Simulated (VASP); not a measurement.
# TlRhO2 (P1) in VASP: single point with PBEsol

Aim: the single point of TlRhO2 with PBEsol.

Everything below comes from runs of VASP 6.6.1. Logs are shortened: lines on timing, memory, paths and dates and some standing lists are left out, and cuts for length are marked.

### Step 1. The cell of the first run

The typed cell holds 4 atoms: a = 6.619 Å, b = 6.619 Å, c = 6.619 Å, α = 27.55°, β = 27.55°, γ = 27.55°.

### Step 2. Single point, PBEsol (atoms displaced along a vibrational mode)

Input file INCAR:

```
PREC = Accurate ; ENCUT = 520
EDIFF = 1E-6 ; ISMEAR = 1
SIGMA = 0.2 ; LREAL = False
LASPH = True ; NELM = 80
ALGO = Normal ; ISIF = 2
LWAVE = False ; LCHARG = False
GGA = PS ; NBANDS = 28
KPAR = 4
```

Input file KPOINTS:

```
regular mesh
0
Gamma
  15 15 15
```

Input file POSCAR:

```
TlRhO2
1.0
    1.5761480144      0.9099894805      6.3640008806
   -1.5761480144      0.9099894805      6.3640008806
    0.0000000000     -1.8199789607      6.3640008806
Tl Rh O
1 1 2
Direct
    0.0478566857     -0.0413707165     -0.0064859692
    0.4280482415      0.5622002080      0.5097515505
    0.1408389868      0.2793264742      0.2251827819
    0.7106068248      0.8490943123      0.7949506200
```

Potentials or basis: VASP PAW PBE potentials, release 64 (Tl_d, Rh_pv, O).

Launch:

```bash
$ cat potpaw_PBE.64/Tl_d/POTCAR potpaw_PBE.64/Rh_pv/POTCAR potpaw_PBE.64/O/POTCAR > POTCAR
$ mpirun -np 4 vasp_std > vasp.out
```

OUTCAR:

```text
PREC = Accurate
   ENCUT = 520
   EDIFF = 1E-6
   ISMEAR = 1
   LREAL = False
   LASPH = True
   NELM = 80
   ISIF = 2
   GGA = PS

 ion  position               nearest neighbor table
   1  0.048  0.959  0.994-   4 2.71   3 2.74   3 2.89   4 2.95   2 3.52   2 3.54   2 3.66   2 3.70

   2  0.428  0.562  0.510-   3 2.04   4 2.04   4 2.04   3 2.04   3 2.05   4 2.05   1 3.52   1 3.54
                             1 3.66   1 3.70
   3  0.141  0.279  0.225-   2 2.04   2 2.04   2 2.05   1 2.74   1 2.89
   4  0.711  0.849  0.795-   2 2.04   2 2.04   2 2.05   1 2.71   1 2.95

  LATTYP: Found a trigonal (rhomboedric) cell.
 ALAT       =     6.6191261225
 COS(alpha) =     0.8865974863

  Lattice vectors:

 A1 = (   1.5761480144,   0.9099894805,   6.3640008806)
 A2 = (  -1.5761480144,   0.9099894805,   6.3640008806)
 A3 = (   0.0000000000,  -1.8199789607,   6.3640008806)

Analysis of symmetry for initial positions (statically):
=====================================================================
 Subroutine PRICEL returns:
 Original cell was already a primitive cell.

 Routine SETGRP: Setting up the symmetry group for a
 trigonal (rhombohedral) supercell.

 Subroutine GETGRP returns: Found  1 space group operations
 (whereof  1 operations were pure point group operations)
 out of a pool of 12 trial point group operations.

The static configuration has the point symmetry C_1 .

Analysis of symmetry for dynamics (positions and initial velocities):
=====================================================================
 Subroutine PRICEL returns:
 Original cell was already a primitive cell.

 Routine SETGRP: Setting up the symmetry group for a
 trigonal (rhombohedral) supercell.

 Subroutine GETGRP returns: Found  1 space group operations
 (whereof  1 operations were pure point group operations)
 out of a pool of 12 trial point group operations.

The dynamic configuration has the point symmetry C_1 .

 Subroutine INISYM returns: Found  1 space group operations
 (whereof  1 operations are pure point group operations),
 and found     1 'primitive' translations

----------------------------------------------------------------------------------------

                                     Primitive cell

  volume of cell :      54.7665

  direct lattice vectors                    reciprocal lattice vectors
     1.576148014  0.909989480  6.364000881     0.317229090  0.183152300  0.052377952
    -1.576148014  0.909989480  6.364000881    -0.317229090  0.183152300  0.052377952
     0.000000000 -1.819978961  6.364000881     0.000000000 -0.366304601  0.052377952

  length of vectors
     6.619126123  6.619126123  6.619126123     0.370030418  0.370030418  0.370030418

  position of ions in fractional coordinates (direct lattice)
     0.047856686  0.958629284  0.993514031
     0.428048242  0.562200208  0.509751550
     0.140838987  0.279326474  0.225182782
     0.710606825  0.849094312  0.794950620

  ion indices of the primitive-cell ions
   primitive index   ion index
                 1           1
                 2           2
                 3           3
                 4           4

----------------------------------------------------------------------------------------

 KPOINTS: regular mesh

Automatic generation of k-mesh.
 Grid dimensions read from file:
 generate k-points for:   15   15   15

 Generating k-lattice:

  Cartesian coordinates                     Fractional coordinates (reciprocal lattice)
     0.021148606  0.012210153  0.003491863     0.066666667  0.000000000  0.000000000
    -0.021148606  0.012210153  0.003491863     0.000000000  0.066666667  0.000000000
     0.000000000 -0.024420307  0.003491863     0.000000000  0.000000000  0.066666667

  Length of vectors
     0.024668695  0.024668695  0.024668695

  Shift w.r.t. Gamma in fractional coordinates (k-lattice)
     0.000000000  0.000000000  0.000000000

 Subroutine IBZKPT returns following result:
 ===========================================

 Found   1688 irreducible k-points:

 Following reciprocal coordinates:
            Coordinates               Weight
  0.000000  0.000000  0.000000      1.000000
  0.066667  0.000000 -0.000000      2.000000
  0.000000  0.066667 -0.000000      2.000000
 -0.000000 -0.000000  0.066667      2.000000
  0.133333  0.000000 -0.000000      2.000000
  0.000000  0.133333 -0.000000      2.000000
[... 16 lines left out ...]
  0.066667  0.066667 -0.000000      2.000000
 -0.066667  0.000000 -0.066667      2.000000
 [... further k-points ...]
   k-points           NKPTS =   1688   k-points in BZ     NKDIM =   1688   number of bands    NBANDS=     28
   number of dos      NEDOS =    301   number of ions     NIONS =      4
   total plane-waves  NPLWV = 125000
   dimension x,y,z NGX =    50 NGY =   50 NGZ =   50
   dimension x,y,z NGXF=   100 NGYF=  100 NGZF=  100
   ions per type =               1   1   2
   NGX,Y,Z   is equivalent  to a cutoff of  12.56, 12.56, 12.56 a.u.
   NGXF,Y,Z  is equivalent  to a cutoff of  25.12, 25.12, 25.12 a.u.
 SYSTEM =  unknown system
   PREC   = accura    normal or accurate (medium, high low for compatibility)
   ISTART =      0    job   : 0-new  1-cont  2-samecut
   ICHARG =      2    charge: 1-file 2-atom 10-const
   ISPIN  =      1    spin polarized calculation?
   LNONCOLLINEAR =      F non collinear calculations
   LSORBIT =      F    spin-orbit coupling
   LASPH  =      T    aspherical Exc in radial PAW
   ENCUT  =  520.0 eV  38.22 Ry    6.18 a.u.  12.31 12.31 12.31*2*pi/ulx,y,z
   NELM   =     80;   NELMIN=  2; NELMDL= -5     # of ELM steps
   EDIFF  = 0.1E-05   stopping-criterion for ELM
   LREAL  =      F    real-space projection
   EDIFFG = 0.1E-04   stopping-criterion for IOM
   NSW    =      0    number of steps for IOM
   IBRION =     -1    ionic relax: 0-MD 1-quasi-New 2-CG
   NFREE  =      0    steps in history (QN), initial steepest desc. (CG)
   ISIF   =      2    stress and relaxation
   ISYM   =      2    0-nonsym 1-usesym 2-fastsym
   POTIM  = 0.5000    time-step for ionic-motion
   TEBEG  =    0.0;   TEEND  =   0.0 temperature during run
   PSTRESS=    0.0 pullay stress
   NELECT =      40.0000    total number of electrons
   NUPDOWN=      -1.0000    fix difference up-down
   EMIN   =  10.00;   EMAX   =-10.00  energy-range for DOS
   EFERMI =   0.00;   METHOD = LEGACY
   ISMEAR =     1;   SIGMA  =   0.20  broadening in eV -4-tet -1-fermi 0-gaus
   EFERMI_NEDOS =   21; number of points for ismear=-14 and -15
   IALGO  =     38    algorithm
   IMIX   =      4    mixing-type and parameters
     AMIX     =   0.40;   BMIX     =  1.00
     AMIX_MAG =   1.60;   BMIX_MAG =  1.00
  volume/ion in A,a.u.               =      13.69        92.40
  Fermi-wavevector in a.u.,A,eV,Ry     =   1.474314  2.786049 29.573632  2.173601
  Thomas-Fermi vector in A             =   2.589100
   LORBIT       =      0    0 simple, 1 ext, 2 COOP (PROOUT), +10 PAW based schemes
   GGA     = PS    functional components
   LHFCALC =     F    Hartree Fock is set to
   AEXX    =    0.0000 exact exchange contribution
   IVDW    =     0    specifies the selected vdW correction
   LEPSILON=     F    determine dielectric tensor
   LRPA    =     F    only Hartree local field effects (RPA)
 non-spin polarized calculation
 Methfessel and Paxton  Order N= 1 SIGMA  =   0.20
  energy-cutoff  :      520.00
  volume of cell :       54.77
 maximum number of plane-waves:      1492
 NGX is ok and might be reduce to    50
   NGX = 25   NGY = 25   NGZ = 25

 number of electron      39.9999999 magnetization

 Free energy of the ion-electron system (eV)
  ---------------------------------------------------
  ext. energy  EPLUGINS =         0.00000000
  ---------------------------------------------------
  free energy    TOTEN  =       -23.90113026 eV

  energy without entropy =      -23.90187338  energy(sigma->0) =      -23.90137797

 E-fermi :   7.4401     XC(G=0): -11.9493

 val. band max:        7.4400089554   @ k =   0.0667   0.0667  -0.1333
 cond. band min:       7.4437240896   @ k =   0.0667  -0.1333  -0.1333
 fundamental gap:      0.0037151342
 Fermi energy:         7.4401170527

 k-point     1 :       0.0000    0.0000    0.0000
  band No.  band energies     occupation
      1     -39.3266      2.00000
      2     -39.3250      2.00000
      3     -39.1615      2.00000
      4     -12.2391      2.00000
      5     -10.5208      2.00000
      6      -4.5967      2.00000
[... 20 lines left out ...]
     27      19.7731      0.00000
     28      20.1879      0.00000

 k-point     2 :       0.0667    0.0000   -0.0000
  band No.  band energies     occupation
      1     -39.3313      2.00000
      2     -39.3276      2.00000
      3     -39.1605      2.00000
      4     -12.1940      2.00000
      5     -10.5454      2.00000
      6      -4.5536      2.00000
[... 20 lines left out ...]
     27      19.4094      0.00000
     28      20.1392      0.00000

 k-point     3 :       0.0000    0.0667   -0.0000
  band No.  band energies     occupation
      1     -39.3317      2.00000
      2     -39.3272      2.00000
      3     -39.1605      2.00000
      4     -12.1940      2.00000
      5     -10.5454      2.00000
      6      -4.5537      2.00000
[... 20 lines left out ...]
     27      19.4350      0.00000
     28      20.1365      0.00000

 k-point     4 :      -0.0000   -0.0000    0.0667
  band No.  band energies     occupation
      1     -39.3326      2.00000
      2     -39.3263      2.00000
      3     -39.1605      2.00000
      4     -12.1940      2.00000
      5     -10.5454      2.00000
      6      -4.5539      2.00000
[... 578 lines left out ...]
     27      18.1852      0.00000
     28      18.8385      0.00000

 k-point    23 :       0.0667    0.0667   -0.0000
  band No.  band energies     occupation
      1     -39.3326      2.00000
      2     -39.3263      2.00000
      3     -39.1605      2.00000
      4     -12.1934      2.00000
      5     -10.5463      2.00000
      6      -4.5539      2.00000
[... 20 lines left out ...]
     27      19.4942      0.00000
     28      20.1399      0.00000

 k-point    24 :      -0.0667    0.0000   -0.0667
  band No.  band energies     occupation
      1     -39.3317      2.00000
      2     -39.3272      2.00000
      3     -39.1605      2.00000
      4     -12.1936      2.00000
      5     -10.5461      2.00000
      6      -4.5536      2.00000
[... 20 lines left out ...]
     27      19.4309      0.00000
     28      20.1337      0.00000

 [... further k-points ...]
[... 5 lines left out ...]
  --------------------------------------------------------------------------------------
  -------------------------------------------------------------------------------------
  Total        0.0809265      0.0672254      0.0651710      0.0014945     -0.0158042     -0.0033534
  in kB        2.3674821      1.9666595      1.9065590      0.0437224     -0.4623473     -0.0981016
  external PRESSURE =       2.0802335 kB  Pullay stress =       0.0000000 kB

 VOLUME and BASIS-vectors are now :
 -----------------------------------------------------------------------------
  energy-cutoff  :      520.00
  volume of cell :       54.77
      direct lattice vectors                 reciprocal lattice vectors
     1.576148014  0.909989480  6.364000881     0.317229090  0.183152300  0.052377952
    -1.576148014  0.909989480  6.364000881    -0.317229090  0.183152300  0.052377952
     0.000000000 -1.819978961  6.364000881     0.000000000 -0.366304601  0.052377952

 POSITION                                       TOTAL-FORCE (eV/Angst)
 -----------------------------------------------------------------------------------
     -1.43551     -0.89228     12.72800         0.026849      0.003509     -0.005269
     -0.21144     -0.02662      9.54600        -0.062963     -0.007869      0.002890
     -0.21828     -0.02748      4.10700         0.015784     -0.006822     -0.014264
     -0.21828     -0.02748     14.98501         0.020330      0.011183      0.016642
 -----------------------------------------------------------------------------------
    total drift:                                0.000242      0.000018      0.000220

  FREE ENERGIE OF THE ION-ELECTRON SYSTEM (eV)
  ---------------------------------------------------
  free  energy   TOTEN  =       -23.9011302598 eV

  energy  without entropy=      -23.9018733850  energy(sigma->0) =      -23.90137797
```

It took 19 min on 4 MPI ranks of Intel Xeon 6975P-C (Granite Rapids), shared host; peak memory 2.4 GiB.

Results:

```
Free energy            : -23.9011 eV
Pressure               : 0.2 GPa
Largest force          : 0.064 eV/Å
Band gap on the k mesh : zero (bands 20 and 21 overlap by 0.72 eV)
```

Forces in eV/Å, atoms in the order of the input:
```
Tl   0.027  0.004 -0.005
Rh  -0.063 -0.008  0.003
O    0.016 -0.007 -0.014
O    0.020  0.011  0.017
```

Caveat: the cell differs from its parent crystal (atoms displaced along a vibrational mode); the PAW data sets were made with another functional, which shifts forces and pressure a little; spin-orbit coupling is left out, which moves the levels of the heavy elements.
